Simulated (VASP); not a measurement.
OSZICAR of a VASP run on Sb₂Te₃ (tetradymite):

**OSZICAR**
```
       N       E                     dE             d eps       ncg     rms          rms(c)
DAV:   1     0.393434469075E+03    0.39343E+03   -0.25543E+04  1000   0.109E+03
DAV:   2    -0.204269799613E+02   -0.41386E+03   -0.40462E+03  1220   0.191E+02
DAV:   3    -0.598459554573E+02   -0.39419E+02   -0.38738E+02  1228   0.598E+01
DAV:   4    -0.611916138763E+02   -0.13457E+01   -0.13287E+01  1288   0.118E+01
DAV:   5    -0.612378506129E+02   -0.46237E-01   -0.46032E-01  1308   0.226E+00    0.168E+01
RMM:   6    -0.608402712924E+02    0.39758E+00   -0.89955E-01  1012   0.207E+00    0.102E+01
RMM:   7    -0.608719589995E+02   -0.31688E-01   -0.13629E+00  1051   0.223E+00    0.102E+00
RMM:   8    -0.608279432854E+02    0.44016E-01   -0.17965E-01  1007   0.125E+00    0.771E-01
RMM:   9    -0.608243854792E+02    0.35578E-02   -0.41789E-02  1038   0.547E-01    0.348E-01
RMM:  10    -0.608248554525E+02   -0.46997E-03   -0.10731E-02  1170   0.240E-01    0.134E-01
RMM:  11    -0.608249703448E+02   -0.11489E-03   -0.29524E-03  1058   0.117E-01    0.444E-02
RMM:  12    -0.608249753976E+02   -0.50528E-05   -0.61714E-04  1020   0.649E-02    0.243E-02
RMM:  13    -0.608249951615E+02   -0.19764E-04   -0.23090E-04  1000   0.322E-02    0.871E-03
RMM:  14    -0.608250044271E+02   -0.92656E-05   -0.13726E-04   786   0.182E-02    0.116E-02
RMM:  15    -0.608250088614E+02   -0.44343E-05   -0.53653E-05   597   0.951E-03
   1 F= -.60825009E+02 E0= -.60824864E+02  d E =-.608250E+02
       N       E                     dE             d eps       ncg     rms          rms(c)
DAV:   1    -0.609033762669E+02   -0.78372E-01   -0.24298E+00  1092   0.523E+00    0.810E-01
RMM:   2    -0.609104311375E+02   -0.70549E-02   -0.16458E-01  1026   0.131E+00    0.314E-01
RMM:   3    -0.609130371455E+02   -0.26060E-02   -0.35781E-02  1085   0.544E-01    0.235E-01
RMM:   4    -0.609131455955E+02   -0.10845E-03   -0.37022E-03  1077   0.219E-01    0.133E-01
RMM:   5    -0.609131466958E+02   -0.11003E-05   -0.94349E-04  1091   0.107E-01    0.546E-02
RMM:   6    -0.609131613613E+02   -0.14666E-04   -0.25163E-04  1139   0.516E-02    0.232E-02
RMM:   7    -0.609131633401E+02   -0.19787E-05   -0.54834E-05   712   0.210E-02
   2 F= -.60913163E+02 E0= -.60913039E+02  d E =-.881545E-01
       N       E                     dE             d eps       ncg     rms          rms(c)
DAV:   1    -0.609249924858E+02   -0.11831E-01   -0.91481E-01  1132   0.320E+00    0.508E-01
RMM:   2    -0.609276025570E+02   -0.26101E-02   -0.60768E-02  1019   0.798E-01    0.199E-01
RMM:   3    -0.609285816950E+02   -0.97914E-03   -0.13348E-02  1081   0.332E-01    0.152E-01
RMM:   4    -0.609286143139E+02   -0.32619E-04   -0.13859E-03  1072   0.134E-01    0.751E-02
RMM:   5    -0.609286195361E+02   -0.52222E-05   -0.36658E-04  1089   0.658E-02    0.316E-02
RMM:   6    -0.609286242856E+02   -0.47495E-05   -0.86113E-05   880   0.311E-02
   3 F= -.60928624E+02 E0= -.60928496E+02  d E =-.103615E+00
       N       E                     dE             d eps       ncg     rms          rms(c)
DAV:   1    -0.609286328043E+02   -0.13268E-04   -0.26321E-03  1198   0.169E-01    0.313E-02
RMM:   2    -0.609286426643E+02   -0.98600E-05   -0.16953E-04  1006   0.429E-02    0.112E-02
RMM:   3    -0.609286448799E+02   -0.22155E-05   -0.32744E-05   675   0.186E-02    0.794E-03
RMM:   4    -0.609286448794E+02    0.45566E-09   -0.56192E-06   550   0.826E-03
   4 F= -.60928645E+02 E0= -.60928515E+02  d E =-.103636E+00
       N       E                     dE             d eps       ncg     rms          rms(c)
DAV:   1    -0.609324882786E+02   -0.38434E-02   -0.99139E-02  1012   0.103E+00    0.138E-01
RMM:   2    -0.609329697069E+02   -0.48143E-03   -0.69857E-03  1022   0.255E-01    0.794E-02
RMM:   3    -0.609331076850E+02   -0.13798E-03   -0.13346E-03  1102   0.107E-01    0.873E-02
RMM:   4    -0.609330892956E+02    0.18389E-04   -0.15181E-04   990   0.439E-02    0.514E-02
RMM:   5    -0.609330915586E+02   -0.22630E-05   -0.86740E-05   824   0.240E-02
   5 F= -.60933092E+02 E0= -.60932975E+02  d E =-.444668E-02
       N       E                     dE             d eps       ncg     rms          rms(c)
DAV:   1    -0.609373325185E+02   -0.42432E-02   -0.89183E-01  1000   0.310E+00    0.425E-01
RMM:   2    -0.609416351100E+02   -0.43026E-02   -0.64018E-02  1024   0.770E-01    0.239E-01
RMM:   3    -0.609429227958E+02   -0.12877E-02   -0.12386E-02  1103   0.325E-01    0.263E-01
RMM:   4    -0.609427543877E+02    0.16841E-03   -0.14023E-03  1029   0.133E-01    0.154E-01
RMM:   5    -0.609427893296E+02   -0.34942E-04   -0.82298E-04  1080   0.734E-02    0.540E-02
RMM:   6    -0.609427769995E+02    0.12330E-04   -0.78640E-05   894   0.353E-02    0.395E-02
RMM:   7    -0.609427647291E+02    0.12270E-04   -0.32076E-05   695   0.182E-02    0.280E-02
RMM:   8    -0.609427633704E+02    0.13586E-05   -0.77704E-06   571   0.913E-03
   6 F= -.60942763E+02 E0= -.60942680E+02  d E =-.141185E-01
       N       E                     dE             d eps       ncg     rms          rms(c)
DAV:   1    -0.609235089080E+02    0.19256E-01   -0.35589E+00  1000   0.619E+00    0.861E-01
RMM:   2    -0.609408607716E+02   -0.17352E-01   -0.25875E-01  1023   0.155E+00    0.470E-01
RMM:   3    -0.609461502420E+02   -0.52895E-02   -0.50540E-02  1103   0.652E-01    0.538E-01
RMM:   4    -0.609454966304E+02    0.65361E-03   -0.52952E-03  1030   0.264E-01    0.330E-01
RMM:   5    -0.609455566132E+02   -0.59983E-04   -0.32767E-03  1066   0.147E-01    0.127E-01
RMM:   6    -0.609456118026E+02   -0.55189E-04   -0.55681E-04  1116   0.740E-02    0.736E-02
RMM:   7    -0.609455122132E+02    0.99589E-04   -0.17596E-04  1066   0.376E-02    0.610E-02
RMM:   8    -0.609455144968E+02   -0.22836E-05   -0.99452E-04  1192   0.427E-02    0.334E-02
RMM:   9    -0.609454801524E+02    0.34344E-04   -0.12902E-04   812   0.237E-02    0.158E-02
RMM:  10    -0.609454818630E+02   -0.17106E-05   -0.35289E-05   725   0.118E-02
   7 F= -.60945482E+02 E0= -.60945439E+02  d E =-.168370E-01
```

Problem. Which electronic solver shows in the log?

Solution. It is blocked Davidson (ALGO = Normal, or the opening steps of other solvers) and then RMM-DIIS (ALGO = Fast or VeryFast). The INCAR had ALGO = Fast.

Problem. Can the final energy be trusted as converged?

Solution. Self-consistency was reached. It stopped with EDIFF = 1E-5, NELM = 100, NSW = 20 and EDIFFG = -0.03 after 7 ionic steps (PBEsol GGA, plane waves, VASP's PBE PAW potentials (set 64)). Without a dispersion term in the relaxation, distances and binding between the weakly bound layers, chains or molecules are unreliable, and so is what depends on them.

The compound is Sb2Te3 in the tetradymite structure. This run relaxes the ions in a fixed cell. Symmetry was kept, so distortions that lower it aren't found.
